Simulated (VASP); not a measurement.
All values below come from LDA (Ceperley-Alder, Perdew-Zunger), VASP's LDA PAW potentials (set 64) (plane waves; VASP).

The input files of a VASP run:

POSCAR:
```
BeCl2
1
   -2.5380683494     4.7306968240     2.5473757057
    2.5380683494    -4.7306968240     2.5473757057
    2.5380683494     4.7306968240    -2.5473757057
Be Cl
2 4
Direct
  0.2500000000   0.2500000000   0.0000000000
  0.7500000000   0.7500000000   0.0000000000
  0.6156261329   0.2846826279   0.9003087608
  0.3843738671   0.7153173721   0.0996912392
  0.8843738671   0.7846826279   0.6690564950
  0.1156261329   0.2153173721   0.3309435050
```

File KPOINTS:
```
kpoints
0
G
  6 6 6
0 0 0
```

INCAR:
```
SYSTEM = BeCl2
PREC = Accurate
ENCUT = 400
EDIFF = 1E-6
NELM = 100
ALGO = Normal
LREAL = .FALSE.
LASPH = .TRUE.
ISMEAR = 0
SIGMA = 0.05
LWAVE = .FALSE.
LCHARG = .FALSE.
IBRION = 2
ISIF = 3
NSW = 60
EDIFFG = -0.02
```

POTCAR, in this order: Be Cl (LDA.64 set). Program: vasp_std.

What will the output report for the number of irreducible k-points (NKPTS), number of bands (NBANDS), largest plane-wave count, number of space-group operations, FFT grid (NGX, NGY, NGZ)?

```
Property                                      Result
--------------------------------------  ------------
number of irreducible k-points (NKPTS)            46
number of bands (NBANDS)                          20
largest plane-wave count                        2271
number of space-group operations                   8
FFT grid (NGX, NGY, NGZ)                40 × 40 × 40
```

The structure comes from a computed database's BeCl2 entry (Ibam). This run relaxes it. Symmetry was kept, so distortions that lower it aren't found. The start is the result of an earlier pass.
